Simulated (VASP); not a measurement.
Output of a VASP run:

**OSZICAR**
```
...
RMM:   4    -0.148845355118E+03   -0.84187E-04   -0.33469E-03   670   0.106E-01    0.150E-01
RMM:   5    -0.148845352967E+03    0.21507E-05   -0.10761E-03   670   0.556E-02    0.344E-02
RMM:   6    -0.148845365633E+03   -0.12666E-04   -0.17095E-04   628   0.198E-02    0.241E-02
RMM:   7    -0.148845363354E+03    0.22797E-05   -0.40048E-05   492   0.102E-02
  16 F= -.14884536E+03 E0= -.14881171E+03  d E =-.127506E-01
       N       E                     dE             d eps       ncg     rms          rms(c)
DAV:   1    -0.148842396847E+03    0.29688E-02   -0.60648E+00   676   0.399E+00    0.403E-01
RMM:   2    -0.148845813159E+03   -0.34163E-02   -0.39099E-02   666   0.359E-01    0.105E-01
RMM:   3    -0.148846323860E+03   -0.51070E-03   -0.54460E-03   666   0.137E-01    0.941E-02
RMM:   4    -0.148846345726E+03   -0.21866E-04   -0.83463E-04   671   0.528E-02    0.708E-02
RMM:   5    -0.148846346580E+03   -0.85359E-06   -0.24518E-04   667   0.269E-02    0.164E-02
RMM:   6    -0.148846350597E+03   -0.40165E-05   -0.40981E-05   461   0.979E-03
  17 F= -.14884635E+03 E0= -.14881270E+03  d E =-.137379E-01
       N       E                     dE             d eps       ncg     rms          rms(c)
DAV:   1    -0.148844441450E+03    0.19051E-02   -0.11546E+01   676   0.541E+00    0.577E-01
RMM:   2    -0.148851820805E+03   -0.73794E-02   -0.82812E-02   666   0.507E-01    0.143E-01
RMM:   3    -0.148852896793E+03   -0.10760E-02   -0.11384E-02   667   0.193E-01    0.145E-01
RMM:   4    -0.148852962508E+03   -0.65715E-04   -0.17895E-03   671   0.747E-02    0.111E-01
RMM:   5    -0.148852961371E+03    0.11366E-05   -0.44820E-04   666   0.364E-02    0.275E-02
RMM:   6    -0.148852971607E+03   -0.10235E-04   -0.89750E-05   539   0.143E-02    0.173E-02
RMM:   7    -0.148852970102E+03    0.15043E-05   -0.15476E-05   401   0.643E-03
  18 F= -.14885297E+03 E0= -.14881902E+03  d E =-.661951E-02
       N       E                     dE             d eps       ncg     rms          rms(c)
DAV:   1    -0.148844260841E+03    0.87108E-02   -0.15442E+01   666   0.626E+00    0.663E-01
RMM:   2    -0.148854171669E+03   -0.99108E-02   -0.11110E-01   666   0.587E-01    0.168E-01
RMM:   3    -0.148855615792E+03   -0.14441E-02   -0.15258E-02   667   0.223E-01    0.172E-01
RMM:   4    -0.148855701565E+03   -0.85774E-04   -0.23756E-03   670   0.865E-02    0.131E-01
RMM:   5    -0.148855705390E+03   -0.38243E-05   -0.65117E-04   667   0.432E-02    0.292E-02
RMM:   6    -0.148855717357E+03   -0.11967E-04   -0.12159E-04   563   0.164E-02    0.199E-02
RMM:   7    -0.148855715713E+03    0.16438E-05   -0.21255E-05   423   0.752E-03
  19 F= -.14885572E+03 E0= -.14882146E+03  d E =-.936512E-02
       N       E                     dE             d eps       ncg     rms          rms(c)
DAV:   1    -0.148848898962E+03    0.68184E-02   -0.20724E+01   666   0.691E+00    0.630E-01
RMM:   2    -0.148859711293E+03   -0.10812E-01   -0.12230E-01   666   0.612E-01    0.170E-01
RMM:   3    -0.148861305879E+03   -0.15946E-02   -0.16933E-02   666   0.231E-01    0.174E-01
RMM:   4    -0.148861390586E+03   -0.84707E-04   -0.26380E-03   673   0.886E-02    0.139E-01
RMM:   5    -0.148861370500E+03    0.20086E-04   -0.65985E-04   666   0.434E-02    0.380E-02
RMM:   6    -0.148861387222E+03   -0.16722E-04   -0.11629E-04   575   0.169E-02    0.209E-02
RMM:   7    -0.148861382854E+03    0.43684E-05   -0.34936E-05   459   0.916E-03
  20 F= -.14886138E+03 E0= -.14882716E+03  d E =-.566714E-02
```

### OUTCAR
```
------------------------ aborting loop because EDIFF is reached ----------------------------------------
  FORCE on cell =-STRESS in cart. coord.  units (eV):
  Direction    XX          YY          ZZ          XY          YZ          ZX
  --------------------------------------------------------------------------------------
  Total      -18.2305020    -18.2909156    -18.2568905     -0.4462229      0.4682713     -0.4161915
  in kB      -12.5566171    -12.5982281    -12.5747927     -0.3073448      0.3225311     -0.2866601
  external PRESSURE =     -12.5765460 kB  Pullay stress =       0.0000000 kB
  volume of cell :     2326.14
      direct lattice vectors                 reciprocal lattice vectors
    13.249887362  0.000000000  0.000000000     0.075472340  0.000000000  0.000000000
     0.000000000 13.249887362  0.000000000     0.000000000  0.075472340  0.000000000
     0.000000000  0.000000000 13.249887362     0.000000000  0.000000000  0.075472340
  FREE ENERGIE OF THE ION-ELECTRON SYSTEM (eV)
  ---------------------------------------------------
  free  energy   TOTEN  =      -148.8613828541 eV

  energy  without entropy=     -148.7929294689  energy(sigma->0) =     -148.82715616

 reached required accuracy - stopping structural energy minimisation
```
(Selected blocks of OUTCAR.)

**POSCAR**
```
Cd31Te31
1
   13.2498873623     0.0000000000     0.0000000000
    0.0000000000    13.2498873623    -0.0000000000
   -0.0000000000    -0.0000000000    13.2498873623
Cd Te
31 31
Direct
  0.5000000000   0.0000000000   0.0000000000
  0.7500000000   0.2500000000   0.0000000000
  0.7500000000   0.0000000000   0.2500000000
  0.0000000000   0.0000000000   0.0000000000
  0.2500000000   0.2500000000   0.0000000000
  0.5000000000   0.5000000000   0.0000000000
  0.7500000000   0.7500000000   0.0000000000
  0.2500000000   0.0000000000   0.2500000000
  0.5000000000   0.2500000000   0.2500000000
  0.7500000000   0.5000000000   0.2500000000
  0.5000000000   0.0000000000   0.5000000000
  0.7500000000   0.2500000000   0.5000000000
  0.7500000000   0.0000000000   0.7500000000
  0.0000000000   0.5000000000   0.0000000000
  0.2500000000   0.7500000000   0.0000000000
  0.0000000000   0.2500000000   0.2500000000
  0.2500000000   0.5000000000   0.2500000000
  0.5000000000   0.7500000000   0.2500000000
  0.0000000000   0.0000000000   0.5000000000
  0.2500000000   0.2500000000   0.5000000000
  0.7500000000   0.7500000000   0.5000000000
  0.2500000000   0.0000000000   0.7500000000
  0.5000000000   0.2500000000   0.7500000000
  0.7500000000   0.5000000000   0.7500000000
  0.0000000000   0.7500000000   0.2500000000
  0.0000000000   0.5000000000   0.5000000000
  0.2500000000   0.7500000000   0.5000000000
  0.0000000000   0.2500000000   0.7500000000
  0.2500000000   0.5000000000   0.7500000000
  0.5000000000   0.7500000000   0.7500000000
  0.0000000000   0.7500000000   0.7500000000
  0.6250000000   0.1250000000   0.1250000000
  0.8750000000   0.3750000000   0.1250000000
  0.8750000000   0.1250000000   0.3750000000
  0.1250000000   0.1250000000   0.1250000000
  0.3750000000   0.3750000000   0.1250000000
  0.6250000000   0.6250000000   0.1250000000
  0.8750000000   0.8750000000   0.1250000000
  0.3750000000   0.1250000000   0.3750000000
  0.8750000000   0.6250000000   0.3750000000
  0.6250000000   0.1250000000   0.6250000000
  0.8750000000   0.3750000000   0.6250000000
  0.8750000000   0.1250000000   0.8750000000
  0.1250000000   0.6250000000   0.1250000000
  0.3750000000   0.8750000000   0.1250000000
  0.1250000000   0.3750000000   0.3750000000
  0.3761550000   0.6249710000   0.3718960000
  0.6250000000   0.8750000000   0.3750000000
  0.1250000000   0.1250000000   0.6250000000
  0.3766290000   0.3718470000   0.6277910000
  0.6234670000   0.6254370000   0.6260230000
  0.8750000000   0.8750000000   0.6250000000
  0.3750000000   0.1250000000   0.8750000000
  0.6250000000   0.3750000000   0.8750000000
  0.8750000000   0.6250000000   0.8750000000
  0.1250000000   0.8750000000   0.3750000000
  0.1250000000   0.6250000000   0.6250000000
  0.3750000000   0.8750000000   0.6250000000
  0.1250000000   0.3750000000   0.8750000000
  0.3750000000   0.6250000000   0.8750000000
  0.6250000000   0.8750000000   0.8750000000
  0.1250000000   0.8750000000   0.8750000000
```

**Question.** Reconstruct the remaining input files.

**Answer.** This is not unique; one that fits is the input of the run itself, PBE GGA, plane waves, VASP's PBE PAW potentials (set 64).

INCAR:
```
NELMIN = 4
ISMEAR = 0
NELECT = 556.0
ENCUT = 400   ! plane-wave cut-off (eV)
IBRION = 2   ! conjugate gradients
LCHARG = .FALSE.
ISIF = 2   ! forces and stress, cell fixed
PREC = Normal
LWAVE = .FALSE.
LREAL = Auto
EDIFFG = -0.03   ! ionic stop
GGA = PE
LASPH = .TRUE.
ISYM = 0
SYSTEM = Cd31Te31
ALGO = Fast
EDIFF = 1E-5   ! SCF stop (eV)
NELM = 100
LMAXMIX = 4   ! l cut-off of mixed one-centre charges
NSW = 60
SIGMA = 0.05   ! width (eV)
```

### KPOINTS
```
Regular mesh
0
Gamma
  1 1 1
```

POTCAR, in this order: Cd Te (PBE.64 set). Program: vasp_gam.

The cell is charged, with a uniform compensating background. The supercell is sampled at Γ alone, which is coarse: total energies, pressure and levels can be off, energies of defects by several tenths of an eV.

The cell is a supercell with a defect, built from CdTe (zinc blende): vac_Cd-vac_Te, charge +2. The run is not spin-polarised, so no state with unpaired spins was tried.
